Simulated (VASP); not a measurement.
## A slab model of the (1 1 0) face of KMgF3

Aim: model the (1 1 0) face of KMgF3 by a slab and find how far its highest filled level lies below the vacuum. The start is a cell from a database of measured crystal structures.

Method: PBEsol; plane waves and PAW (K_pv, Mg, F), in the first sound run; inputs show where later runs differ, in VASP 6.6.1.

### 1. Set-up

Symmetry: Pm-3m, No. 221, cubic system. The conventional cell has a = 3.986 Å, b = 3.986 Å, c = 3.986 Å, α = 90.00°, β = 90.00°, γ = 90.00°. Nearest to K lie 12 F at 2.82 Å. Nearest to Mg lie 6 F at 1.99 Å. Nearest to F lie 2 Mg at 1.99 Å and 4 K at 2.82 Å. Farther neighbours and most contacts between anions are not listed.

Coordinates:

```cif
data_structure
_symmetry_space_group_name_H-M 'Pm-3m'
_symmetry_Int_Tables_number 221
_cell_length_a 3.9859
_cell_length_b 3.9859
_cell_length_c 3.9859
_cell_angle_alpha 90.000
_cell_angle_beta 90.000
_cell_angle_gamma 90.000
_cell_volume 63.33
loop_
_atom_site_label
_atom_site_type_symbol
_atom_site_symmetry_multiplicity
_atom_site_Wyckoff_symbol
_atom_site_fract_x
_atom_site_fract_y
_atom_site_fract_z
_atom_site_occupancy
K1 K 1 b 0.50000 0.50000 0.50000 1
Mg1 Mg 1 a 0.00000 0.00000 0.00000 1
F1 F 3 d 0.00000 0.00000 0.50000 1
```

### 2. The bulk reference

The surface energy counts from the bulk crystal, run with the slab's cutoff and functional on a dense mesh.

File INCAR:

```
SYSTEM = KMgF3
PREC = Normal
ENCUT = 400
EDIFF = 1E-05
NELM = 120
ISMEAR = 0
SIGMA = 0.05
LREAL = Auto
ALGO = Fast
GGA = PS
NBANDS = 21
LORBIT = 11
LWAVE = .FALSE.
LCHARG = .FALSE.
KPAR = 4
```

File POSCAR:

```
KMgF3
1.0
    3.9859000000      0.0000000000      0.0000000000
    0.0000000000      3.9859000000      0.0000000000
    0.0000000000      0.0000000000      3.9859000000
K Mg F
1 1 3
Direct
    0.5000000000      0.5000000000      0.5000000000
    0.0000000000      0.0000000000      0.0000000000
    0.0000000000      0.0000000000      0.5000000000
    0.0000000000      0.5000000000      0.0000000000
    0.5000000000      0.0000000000      0.0000000000
```

File KPOINTS:

```
Automatic mesh
0
Gamma
8 8 8
0 0 0
```

Potentials, in the order of the species: K_pv, Mg and F (PBE family, release 64).

On the command line:

```bash
> mpirun -np 4 vasp_std
```

Log:

```text
[banner, memory and clock lines left out]
running    4 mpi-ranks, on    1 nodes
 distrk:  each k-point on    1 cores,    4 groups
 distr:  one band on    1 cores,    1 groups

 POSCAR found type information on POSCAR K MgF
 POSCAR found :  3 types and       5 ions
|                                                                             |
|               ----> ADVICE to this user running VASP <----                  |
|                                                                             |
|     You have a (more or less) 'small supercell' and for smaller cells       |
|     it is recommended to use the reciprocal-space projection scheme!        |
|     The real-space optimization is not efficient for small cells and it     |
|     is also less accurate ...                                               |
|     Therefore, set LREAL=.FALSE. in the INCAR file.                         |
|                                                                             |

|                                                                             |
|               ----> ADVICE to this user running VASP <----                  |
|                                                                             |
|     You enforced a specific xc type in the INCAR file but a different       |
|     [... a line on the potential file left out ...]
|     I HOPE YOU KNOW WHAT YOU ARE DOING!                                     |
|                                                                             |

 LDA part: xc-table for (Slater+PW92), standard interpolation
 POSCAR, INCAR and KPOINTS ok, starting setup
 FFT: planning ... GRIDC
 FFT: planning ... GRID_SOFT
 FFT: planning ... GRID
 WAVECAR not read
 entering main loop
       N       E                     dE             d eps       ncg     rms          rms(c)
DAV:   1     0.195115351329E+03    0.19512E+03   -0.13628E+04  1518   0.112E+03
DAV:   2    -0.164963584877E+02   -0.21161E+03   -0.20368E+03  1895   0.304E+02
DAV:   3    -0.269471505982E+02   -0.10451E+02   -0.10433E+02  1803   0.710E+01
DAV:   4    -0.270093370178E+02   -0.62186E-01   -0.62182E-01  1609   0.620E+00
DAV:   5    -0.270098010101E+02   -0.46399E-03   -0.46399E-03  1797   0.474E-01    0.772E+00
RMM:   6    -0.252747210366E+02    0.17351E+01   -0.54743E+00  1701   0.142E+01    0.329E+00
RMM:   7    -0.252569205961E+02    0.17800E-01   -0.29566E-01  1806   0.296E+00    0.232E+00
RMM:   8    -0.252477189965E+02    0.92016E-02   -0.96039E-02  1747   0.294E+00    0.451E-01
RMM:   9    -0.252431973532E+02    0.45216E-02   -0.12561E-02  1842   0.756E-01    0.134E-01
RMM:  10    -0.252439040434E+02   -0.70669E-03   -0.63388E-03  1810   0.529E-01    0.144E-01
RMM:  11    -0.252435125784E+02    0.39147E-03   -0.96448E-04  1796   0.215E-01    0.357E-02
RMM:  12    -0.252435136573E+02   -0.10790E-05   -0.21096E-04  1754   0.104E-01    0.459E-03
RMM:  13    -0.252435165303E+02   -0.28730E-05   -0.10726E-05  1267   0.261E-02
   1 F= -.25243517E+02 E0= -.25243517E+02  d E =-.174551E-17
```

The job ended after 3.2 s (4 MPI ranks of Intel Xeon 6975P-C (Granite Rapids), shared host; peak memory 0.51 GiB).

Lines that name or quote the potential files are left out of all logs, and their timing lines are given in words.

OUTCAR, selected parts (step 2):

```text
ion  position               nearest neighbor table
   1  0.500  0.500  0.500-   3 2.82   4 2.82   5 2.82   4 2.82   5 2.82   3 2.82   5 2.82   5 2.82
                             3 2.82   4 2.82   4 2.82   3 2.82   2 3.45   2 3.45   2 3.45   2 3.45
   2  0.000  0.000  0.000-   3 1.99   4 1.99   5 1.99   3 1.99   4 1.99   5 1.99   1 3.45   1 3.45
                             1 3.45   1 3.45   1 3.45   1 3.45   1 3.45   1 3.45
   3  0.000  0.000  0.500-   2 1.99   2 1.99   1 2.82   1 2.82   1 2.82   1 2.82
   4  0.000  0.500  0.000-   2 1.99   2 1.99   1 2.82   1 2.82   1 2.82   1 2.82
   5  0.500  0.000  0.000-   2 1.99   2 1.99   1 2.82   1 2.82   1 2.82   1 2.82

  LATTYP: Found a simple cubic cell.
 ALAT       =     3.9859000000

 Subroutine GETGRP returns: Found 48 space group operations
 (whereof 48 operations were pure point group operations)

The static configuration has the point symmetry O_h .

 Found     35 irreducible k-points:

   k-points           NKPTS =     35   k-points in BZ     NKDIM =     35   number of bands    NBANDS=     21

   dimension x,y,z NGX =    20 NGY =   20 NGZ =   20
   dimension x,y,z NGXF=    40 NGYF=   40 NGZF=   40

   ENCUT  =  400.0 eV  29.40 Ry    5.42 a.u.   6.50  6.50  6.50*2*pi/ulx,y,z

   NELECT =      30.0000    total number of electrons

 k-points in reciprocal lattice and weights: Automatic mesh
   0.00000000  0.00000000  0.00000000       0.002
   0.12500000  0.00000000  0.00000000       0.012
   0.25000000  0.00000000  0.00000000       0.012
   0.37500000  0.00000000  0.00000000       0.012
   0.50000000  0.00000000  0.00000000       0.006
   0.12500000  0.12500000  0.00000000       0.023
   0.25000000  0.12500000  0.00000000       0.047
   0.37500000  0.12500000  0.00000000       0.047
   0.50000000  0.12500000  0.00000000       0.023
[...]
0.50000000  0.50000000  0.37500000       0.012
   0.50000000  0.50000000  0.50000000       0.002

 average (electrostatic) potential at core
       1 -12.3357       2 -39.2515       3 -78.7880       4 -78.7880       5 -78.7880

 E-fermi :  -2.6871

 k-point     1 :       0.0000    0.0000    0.0000
  band No.  band energies     occupation
    ...
     11      -3.6171      2.00000
     12      -3.6171      2.00000
     13      -3.3050      2.00000
     14      -3.3050      2.00000
     15      -3.3050      2.00000
     16       4.1745      0.00000
     17       7.0155      0.00000
     18       7.0155      0.00000
     19       9.2949      0.00000
     20       9.2949      0.00000
    ...

 k-point     2 :       0.1250    0.0000    0.0000
  band No.  band energies     occupation
    ...
     11      -3.6455      2.00000
     12      -3.6455      2.00000
     13      -3.4609      2.00000
     14      -3.3363      2.00000
     15      -3.3363      2.00000
     16       4.4561      0.00000
     17       7.1653      0.00000
     18       7.1908      0.00000
     19       9.3790      0.00000
     20       9.3870      0.00000
    ...

 k-point     3 :       0.2500    0.0000    0.0000
  band No.  band energies     occupation
    ...
     11      -3.7356      2.00000
     12      -3.7269      2.00000
     13      -3.7269      2.00000
     14      -3.4151      2.00000
     15      -3.4151      2.00000
     16       5.2042      0.00000
     17       7.5393      0.00000
     18       7.5961      0.00000
     19       9.6053      0.00000
     20       9.6128      0.00000
    ...

  Total       -3.0013054     -3.0013054     -3.0013054      0.0000000      0.0000000     -0.0000000
  in kB      -75.9349257    -75.9349257    -75.9349257      0.0000000      0.0000000     -0.0000000
  external PRESSURE =     -75.9349257 kB  Pullay stress =       0.0000000 kB

  energy-cutoff  :      400.00
  volume of cell :       63.33
      direct lattice vectors                 reciprocal lattice vectors
     3.985900000  0.000000000  0.000000000     0.250884367  0.000000000  0.000000000
     0.000000000  3.985900000  0.000000000     0.000000000  0.250884367  0.000000000
     0.000000000  0.000000000  3.985900000     0.000000000  0.000000000  0.250884367

 POSITION                                       TOTAL-FORCE (eV/Angst)
 -----------------------------------------------------------------------------------
      1.99295      1.99295      1.99295         0.000000      0.000000      0.000000
      0.00000      0.00000      0.00000         0.000000      0.000000      0.000000
      0.00000      0.00000      1.99295         0.000000      0.000000      0.000000
      0.00000      1.99295      0.00000         0.000000      0.000000      0.000000
      1.99295      0.00000      0.00000         0.000000      0.000000      0.000000
 -----------------------------------------------------------------------------------
    total drift:                                0.000000      0.000000     -0.000000

  FREE ENERGIE OF THE ION-ELECTRON SYSTEM (eV)
  ---------------------------------------------------
  free  energy   TOTEN  =       -25.2435165303 eV

  energy  without entropy=      -25.2435165303  energy(sigma->0) =      -25.24351653

 total charge
# of ion       s       p       d       tot
------------------------------------------
    1        0.069   6.120   0.086   6.275
    2        0.127   0.162   0.080   0.369
    3        1.763   4.415   0.000   6.178
    4        1.763   4.415   0.000   6.178
    5        1.763   4.415   0.000   6.178
--------------------------------------------------
tot          5.486  19.526   0.165  25.178

[... 3 further parts left out ...]
```

The gap is read on the k-mesh alone, so it is an upper bound where the band edges lie off the mesh. The PAW data sets were made with PBE, which is usual practice but a small mismatch for other functionals.

This step gave:

```
electronic cycles                               : 13
electrons                                       : 30
free energy (TOTEN)                             : -25.24 eV
Fermi energy                                    : -2.687 eV
labelled metallic, from the levels on this mesh : no
gap on the k-mesh                               : 7.146 eV
least direct gap on the k-mesh                  : 7.479 eV
```

Energy at zero smearing: -25.24352 eV.

(Continued in part 2 of 4.)

[Lines on the potential files, build, host, timing and source positions are cut from VASP's logs without a mark.]

[Logs are printed without paths, hosts, clocks, repeated set-up lines and the standing remarks that a program may print on its own settings, such as how far it seeks lower states.]

[Hosts, paths, dates, database ids (printed as entryN), source tags and the programs' standing remarks are cut or masked in the printed files.]

[In band tables of VASP the shares of atoms and orbitals are scaled to a sum of 1 inside the atoms' spheres.]

[Runs that stopped without an error message from VASP are left out.]
